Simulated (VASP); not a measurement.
Here is a VASP 6.6.1 calculation.

INCAR

```
PREC     = Accurate       # precision mode
ENCUT    = 520            # plane-wave cutoff, eV
EDIFF    = 1E-6           # SCF threshold, eV
ISMEAR   = 0              # smearing method
SIGMA    = 0.1            # smearing width, eV
LREAL    = False          # projectors in reciprocal space
LASPH    = True           # aspherical terms in the spheres
NELM     = 80             # most SCF steps
ALGO     = Fast           # electronic algorithm
ISIF     = 2              # what is computed and relaxed
LWAVE    = False          # write WAVECAR
LCHARG   = True           # write CHGCAR
LELF     = True           # ELF
LVHAR    = True         
NBANDS   = 50             # bands
```

The input KPOINTS:

```
regular mesh
0
Gamma
  3 2 2
```

The input POSCAR:

```
K2NaYBr6
1.0
    0.3264812400      5.0739569700      5.7556486300
    5.8534495600      0.0182118600      6.0639180100
    5.8778114600      5.4065872400     -0.0061500300
Na Br Y K
1 6 1 2
Direct
    0.4443519492      0.5701521274      0.5163293730
    0.7940850221      0.2864722521      0.1859532697
    0.2218450116      0.7793600657      0.2418648406
    0.2453847876      0.7080579147      0.7994688522
    0.7538415449      0.2786530208      0.6803424205
    0.1756266485      0.2561432151      0.7872700299
    0.7863456260      0.7901024664      0.2697061621
    0.9817497705      0.0335854655     -0.0095558885
    0.2201916791      0.2591312416      0.2891919734
    0.7780765418      0.7451852253      0.7408566107
```

Potentials or basis: VASP PAW LDA potentials, release 64 (Na_pv, Br, Y_sv, K_sv).

Launch:

```console
$ cat potpaw_LDA.64/Na_pv/POTCAR potpaw_LDA.64/Br/POTCAR potpaw_LDA.64/Y_sv/POTCAR potpaw_LDA.64/K_sv/POTCAR > POTCAR
$ mpirun -np 1 vasp_std > vasp.out
```

Task: What does it give for the largest force?

Result: 3.163 eV/Å.

Task: What does it give for the pressure?

Result: 1.5 GPa.

Task: Estimate the band gap on the k mesh.

Result: 3.26 eV, direct.

Stress tensor (GPa, compression positive):
```
 0.80 -0.22 -0.95
-0.22  1.27  0.56
-0.95  0.56  2.45
```

Caveat: the k mesh is coarse (spacing up to 0.48 Å⁻¹), so the values aren't converged; an odd mesh through Γ misses points on the zone boundary, where band edges often lie; forces of over 1 eV/Å show positions far from the minimum, so gaps and moduli don't describe the material at rest.

The LDA single point behind this (10 atoms in its input) took 5.9 min of wall time on one MPI rank of Intel Xeon 6975P-C (Granite Rapids). The host was shared, so the time is rough.
